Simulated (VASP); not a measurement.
# BiB (relaxed from the layer:h-BN structure): computed properties

The numbers are results of r2SCAN meta-GGA, VASP's PBE PAW potentials (set 64) (plane waves; VASP), not measurements.

```yaml
space_group: P-6m2 (187)
cell: a = b = 3.857 Å, c = 18.707 Å, α = β = 90.00°, γ = 120.00°
band gap (over mesh and band path): 0.31 eV
smallest direct gap (over mesh and band path): 0.31 eV
band_edge_character: direct, K to K
```

```
BiB
1.0
    3.85673     0.00000     0.00000
   -1.92837     3.34003     0.00000
    0.00000     0.00000    18.70688
B Bi
1 1
Direct
  0.66667   0.33333   0.50000
  0.33333   0.66667   0.50000
```

The cell holds vacuum, so volume and density refer to the whole cell. The cell holds a wide vacuum, so values per volume refer to the whole cell. Unless said otherwise, spin-orbit coupling is left out, though it shifts the bands of the heavy elements here.

The cell is a hypothetical flat sheet with vacuum, built from a generated structure. Symmetry keeps its atoms in one plane, so the relaxation doesn't test whether the sheet would buckle.
